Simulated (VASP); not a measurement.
# Si (Fd-3m) in VASP: further runs

Si is run at these levels: PBE; tasks: single point.

Program: VASP 6.6.1. These are calculated values, not measurements. Logs are shortened: lines on timing, memory, paths and dates and some standing lists are left out, and cuts for length are marked.

## (1) The cell of the first run

It takes space group Fd-3m (No. 227, cubic). The conventional cell has a = 5.470 Å, b = 5.470 Å, c = 5.470 Å, α = 90.00°, β = 90.00°, γ = 90.00°. Within 3.1 Å of Si (site symmetry -43m) lie 4 Si at 2.37 Å.

## (2) Single point, PBE

The input, INCAR:

```
PREC = Accurate
ENCUT = 500
EDIFF = 1E-6
ISMEAR = 0
SIGMA = 0.02
LREAL = F
LASPH = T
NELM = 120
ALGO = Normal
ISIF = 2
LWAVE = F
LCHARG = T
GGA = PE
LELF = T
LVHAR = T
NBANDS = 11
GGA_COMPAT = F
```

The input, KPOINTS:

```
Automatic mesh
0
Gamma
  8 8 8
```

The input, POSCAR:

```
Si
1.0
    0.0000000000      2.7347887104      2.7347887104
    2.7347887104      0.0000000000      2.7347887104
    2.7347887104      2.7347887104      0.0000000000
Si
2
Direct
    0.0000000000      0.0000000000      0.0000000000
    0.2500000000      0.2500000000      0.2500000000
```

Potentials or basis: VASP PAW PBE potentials, release 64 (Si).

The run is started by

```console
> cat potpaw_PBE.64/Si/POTCAR > POTCAR
> mpirun -np 1 vasp_std > vasp.out
```

OUTCAR:

```text
PREC = Accurate
   ENCUT = 500
   EDIFF = 1E-6
   ISMEAR = 0
   LREAL = F
   LASPH = T
   NELM = 120
   ISIF = 2
   GGA = PE

 ion  position               nearest neighbor table
   1  0.000  0.000  0.000-   2 2.37   2 2.37   2 2.37   2 2.37
   2  0.250  0.250  0.250-   1 2.37   1 2.37   1 2.37   1 2.37

  LATTYP: Found a face centered cubic cell.
 ALAT       =     5.4695774208

  Lattice vectors:

 A1 = (   0.0000000000,   2.7347887104,   2.7347887104)
 A2 = (   2.7347887104,   0.0000000000,   2.7347887104)
 A3 = (   2.7347887104,   2.7347887104,   0.0000000000)

Analysis of symmetry for initial positions (statically):
=====================================================================
 Subroutine PRICEL returns:
 Original cell was already a primitive cell.

 Routine SETGRP: Setting up the symmetry group for a
 face centered cubic supercell.

 Subroutine GETGRP returns: Found 48 space group operations
 (whereof 24 operations were pure point group operations)
 out of a pool of 48 trial point group operations.

The static configuration has the point symmetry T_d .
 The point group associated with its full space group is O_h .

Analysis of symmetry for dynamics (positions and initial velocities):
=====================================================================
 Subroutine PRICEL returns:
 Original cell was already a primitive cell.

 Routine SETGRP: Setting up the symmetry group for a
 face centered cubic supercell.

 Subroutine GETGRP returns: Found 48 space group operations
 (whereof 24 operations were pure point group operations)
 out of a pool of 48 trial point group operations.

The dynamic configuration has the point symmetry T_d .
 The point group associated with its full space group is O_h .

 Subroutine INISYM returns: Found 48 space group operations
 (whereof 24 operations are pure point group operations),
 and found     1 'primitive' translations

----------------------------------------------------------------------------------------

                                     Primitive cell

  volume of cell :      40.9073

  direct lattice vectors                    reciprocal lattice vectors
     0.000000000  2.734788710  2.734788710    -0.182829481  0.182829481  0.182829481
     2.734788710  0.000000000  2.734788710     0.182829481 -0.182829481  0.182829481
     2.734788710  2.734788710  0.000000000     0.182829481  0.182829481 -0.182829481

  length of vectors
     3.867575284  3.867575284  3.867575284     0.316669950  0.316669950  0.316669950

  position of ions in fractional coordinates (direct lattice)
     0.000000000  0.000000000  0.000000000
     0.250000000  0.250000000  0.250000000

  ion indices of the primitive-cell ions
   primitive index   ion index
                 1           1
                 2           2

----------------------------------------------------------------------------------------

 KPOINTS: Automatic mesh

Automatic generation of k-mesh.
 Grid dimensions read from file:
 generate k-points for:    8    8    8

 Generating k-lattice:

  Cartesian coordinates                     Fractional coordinates (reciprocal lattice)
    -0.022853685  0.022853685  0.022853685     0.125000000  0.000000000  0.000000000
     0.022853685 -0.022853685  0.022853685     0.000000000  0.125000000  0.000000000
     0.022853685  0.022853685 -0.022853685     0.000000000  0.000000000  0.125000000

  Length of vectors
     0.039583744  0.039583744  0.039583744

  Shift w.r.t. Gamma in fractional coordinates (k-lattice)
     0.000000000  0.000000000  0.000000000

 Subroutine IBZKPT returns following result:
 ===========================================

 Found     29 irreducible k-points:

 Following reciprocal coordinates:
            Coordinates               Weight
  0.000000  0.000000  0.000000      1.000000
  0.125000  0.000000  0.000000      8.000000
  0.250000  0.000000  0.000000      8.000000
  0.375000  0.000000  0.000000      8.000000
  0.500000  0.000000  0.000000      4.000000
  0.125000  0.125000  0.000000      6.000000
[... 16 lines left out ...]
  0.500000  0.250000  0.125000     48.000000
 -0.375000  0.250000  0.125000     24.000000
 [... further k-points ...]
   k-points           NKPTS =     29   k-points in BZ     NKDIM =     29   number of bands    NBANDS=     11
   number of dos      NEDOS =    301   number of ions     NIONS =      2
   total plane-waves  NPLWV =  21952
   dimension x,y,z NGX =    28 NGY =   28 NGZ =   28
   dimension x,y,z NGXF=    56 NGYF=   56 NGZF=   56
   ions per type =               2
   NGX,Y,Z   is equivalent  to a cutoff of  12.04, 12.04, 12.04 a.u.
   NGXF,Y,Z  is equivalent  to a cutoff of  24.07, 24.07, 24.07 a.u.
 SYSTEM =  unknown system
   PREC   = accura    normal or accurate (medium, high low for compatibility)
   ISTART =      0    job   : 0-new  1-cont  2-samecut
   ICHARG =      2    charge: 1-file 2-atom 10-const
   ISPIN  =      1    spin polarized calculation?
   LNONCOLLINEAR =      F non collinear calculations
   LSORBIT =      F    spin-orbit coupling
   LASPH  =      T    aspherical Exc in radial PAW
   ENCUT  =  500.0 eV  36.75 Ry    6.06 a.u.   7.05  7.05  7.05*2*pi/ulx,y,z
   NELM   =    120;   NELMIN=  2; NELMDL= -5     # of ELM steps
   EDIFF  = 0.1E-05   stopping-criterion for ELM
   LREAL  =      F    real-space projection
   EDIFFG = 0.1E-04   stopping-criterion for IOM
   NSW    =      0    number of steps for IOM
   IBRION =     -1    ionic relax: 0-MD 1-quasi-New 2-CG
   NFREE  =      0    steps in history (QN), initial steepest desc. (CG)
   ISIF   =      2    stress and relaxation
   ISYM   =      2    0-nonsym 1-usesym 2-fastsym
   POTIM  = 0.5000    time-step for ionic-motion
   TEBEG  =    0.0;   TEEND  =   0.0 temperature during run
   PSTRESS=    0.0 pullay stress
   NELECT =       8.0000    total number of electrons
   NUPDOWN=      -1.0000    fix difference up-down
   EMIN   =  10.00;   EMAX   =-10.00  energy-range for DOS
   EFERMI =   0.00;   METHOD = LEGACY
   ISMEAR =     0;   SIGMA  =   0.02  broadening in eV -4-tet -1-fermi 0-gaus
   EFERMI_NEDOS =   21; number of points for ismear=-14 and -15
   IALGO  =     38    algorithm
   IMIX   =      4    mixing-type and parameters
     AMIX     =   0.40;   BMIX     =  1.00
     AMIX_MAG =   1.60;   BMIX_MAG =  1.00
  volume/ion in A,a.u.               =      20.45       138.03
  Fermi-wavevector in a.u.,A,eV,Ry     =   0.950250  1.795711 12.285712  0.902974
  Thomas-Fermi vector in A             =   2.078609
   LORBIT       =      0    0 simple, 1 ext, 2 COOP (PROOUT), +10 PAW based schemes
   GGA     = PE    functional components
   LHFCALC =     F    Hartree Fock is set to
   AEXX    =    0.0000 exact exchange contribution
   IVDW    =     0    specifies the selected vdW correction
   LEPSILON=     F    determine dielectric tensor
   LRPA    =     F    only Hartree local field effects (RPA)
 non-spin polarized calculation
 Gauss-broadening in eV      SIGMA  =   0.02
  energy-cutoff  :      500.00
  volume of cell :       40.91
 maximum number of plane-waves:      1056
   NGX = 15   NGY = 15   NGZ = 15

 number of electron       8.0000000 magnetization

 Free energy of the ion-electron system (eV)
  ---------------------------------------------------
  ext. energy  EPLUGINS =         0.00000000
  ---------------------------------------------------
  free energy    TOTEN  =       -10.84606738 eV

  energy without entropy =      -10.84606738  energy(sigma->0) =      -10.84606738

 E-fermi :   5.7240     XC(G=0):  -9.3248

 val. band max:        5.6127082622   @ k =   0.0000   0.0000   0.0000
 cond. band min:       6.2634314027   @ k =   0.3750   0.3750   0.0000
 fundamental gap:      0.6507231405
 Fermi energy:         5.7239666125

 k-point     1 :       0.0000    0.0000    0.0000
  band No.  band energies     occupation
      1      -6.1991      2.00000
      2       5.6127      2.00000
      3       5.6127      2.00000
      4       5.6127      2.00000
      5       8.1690      0.00000
      6       8.1690      0.00000
      7       8.1690      0.00000
      8       8.7413      0.00000
      9      13.3211      0.00000
     10      13.3211      0.00000
     11      13.4880      0.00000

 k-point     2 :       0.1250    0.0000    0.0000
  band No.  band energies     occupation
      1      -5.9987      2.00000
      2       4.0220      2.00000
      3       5.3304      2.00000
      4       5.3304      2.00000
      5       8.0542      0.00000
      6       8.5843      0.00000
      7       8.5843      0.00000
      8      10.1415      0.00000
      9      12.8483      0.00000
     10      12.8483      0.00000
     11      14.2635      0.00000

 k-point     3 :       0.2500    0.0000    0.0000
  band No.  band energies     occupation
      1      -5.4145      2.00000
      2       1.7272      2.00000
      3       4.8679      2.00000
      4       4.8679      2.00000
      5       7.5703      0.00000
      6       9.1021      0.00000
      7       9.1021      0.00000
      8      12.3601      0.00000
      9      12.7992      0.00000
     10      12.7992      0.00000
     11      14.5406      0.00000

 k-point     4 :       0.3750    0.0000    0.0000
  band No.  band energies     occupation
      1      -4.5404      2.00000
      2      -0.2564      2.00000
      3       4.5453      2.00000
      4       4.5453      2.00000
      5       7.2057      0.00000
      6       9.0654      0.00000
      7       9.0654      0.00000
      8      13.4488      0.00000
      9      14.1506      0.00000
     10      14.1506      0.00000
     11      15.1210      0.00000
[... 239 lines left out ...]
 k-point    22 :       0.3750    0.2500    0.1250
  band No.  band energies     occupation
      1      -4.8947      2.00000
      2       1.3449      2.00000
      3       2.9617      2.00000
      4       4.2131      2.00000
      5       8.0555      0.00000
      6       9.4381      0.00000
      7       9.8156      0.00000
      8      11.0522      0.00000
      9      13.3240      0.00000
     10      15.7152      0.00000
     11      16.5747      0.00000

 k-point    23 :       0.5000    0.2500    0.1250
  band No.  band energies     occupation
      1      -4.0256      2.00000
      2      -0.1740      2.00000
      3       2.3578      2.00000
      4       3.7259      2.00000
      5       8.4766      0.00000
      6       9.1419      0.00000
      7      10.5895      0.00000
      8      11.4898      0.00000
      9      14.5417      0.00000
     10      15.2374      0.00000
     11      17.5131      0.00000

 k-point    24 :      -0.3750    0.2500    0.1250
  band No.  band energies     occupation
      1      -3.3917      2.00000
      2      -1.0931      2.00000
      3       2.2264      2.00000
      4       3.5030      2.00000
      5       8.6354      0.00000
      6       8.7591      0.00000
      7      11.4582      0.00000
      8      12.6777      0.00000
      9      12.9181      0.00000
     10      16.1190      0.00000
     11      17.1631      0.00000

 [... further k-points ...]
[... 5 lines left out ...]
  --------------------------------------------------------------------------------------
  -------------------------------------------------------------------------------------
  Total       -0.0101758     -0.0101758     -0.0101758      0.0000000      0.0000000      0.0000000
  in kB       -0.3985437     -0.3985437     -0.3985437      0.0000000      0.0000000      0.0000000
  external PRESSURE =      -0.3985437 kB  Pullay stress =       0.0000000 kB

 VOLUME and BASIS-vectors are now :
 -----------------------------------------------------------------------------
  energy-cutoff  :      500.00
  volume of cell :       40.91
      direct lattice vectors                 reciprocal lattice vectors
     0.000000000  2.734788710  2.734788710    -0.182829481  0.182829481  0.182829481
     2.734788710  0.000000000  2.734788710     0.182829481 -0.182829481  0.182829481
     2.734788710  2.734788710  0.000000000     0.182829481  0.182829481 -0.182829481

 POSITION                                       TOTAL-FORCE (eV/Angst)
 -----------------------------------------------------------------------------------
      0.00000      0.00000      0.00000         0.000000      0.000000      0.000000
      1.36739      1.36739      1.36739        -0.000000     -0.000000     -0.000000
 -----------------------------------------------------------------------------------
    total drift:                                0.000000      0.000000     -0.000000

  FREE ENERGIE OF THE ION-ELECTRON SYSTEM (eV)
  ---------------------------------------------------
  free  energy   TOTEN  =       -10.8460673795 eV

  energy  without entropy=      -10.8460673795  energy(sigma->0) =      -10.84606738
```

Run time: 22 s. Hardware: 1 thread of AMD EPYC 7R13, shared host; peak memory 0.12 GiB.

Results:

- Free energy: -10.8461 eV
- Pressure: 0.0 GPa
- Band gap on the k mesh: 0.65 eV, indirect (least direct gap 2.56 eV)

A k mesh can miss the band edges. A hybrid or GW would open this gap; PBE tends to underestimate it.

## (3) Single point, PBE

The input, INCAR:

```
ALGO = Normal
EDIFF = 1E-6
ENCUT = 500
GGA = PE
GGA_COMPAT = F
ISIF = 2
ISMEAR = 0
LASPH = T
LCHARG = T
LELF = T
LREAL = F
LVHAR = T
LWAVE = F
NBANDS = 11
NELM = 120
PREC = Accurate
SIGMA = 0.02
```

The input, KPOINTS:

```
k-points
0
Gamma
  10 10 10
```

POSCAR is that of step 2.

Potentials or basis: VASP PAW PBE potentials, release 64 (Si).

The run is started by

```console
> cat potpaw_PBE.64/Si/POTCAR > POTCAR
> mpirun -np 1 vasp_std > vasp.out
```

Wall time 38 s (1 thread of AMD EPYC 7R13, shared host); peak memory 0.12 GiB.

Results (log left out):

```
Free energy            : -10.8492 eV
Pressure               : 0.0 GPa
Band gap on the k mesh : 0.62 eV, indirect (least direct gap 2.56 eV)
```

Levels at points of the mesh, in eV from the valence-band top:
```
           k point  band 1  band 2  band 3  band 4  band 5  band 6  band 7  band 8  band 9
(0.00, 0.00, 0.00)  -11.81    0.00    0.00    0.00    2.56    2.56    2.56    3.13    7.71
(0.50, 0.00, 0.00)   -9.53   -6.87   -1.18   -1.18    1.47    3.35    3.35    7.70   10.49
(0.50, 0.50, 0.00)   -7.74   -7.74   -2.79   -2.79    0.75    0.75    9.93    9.93   10.91
```

A k mesh can miss the band edges. PBE gaps usually lie below the measured ones, often by a third to a half.
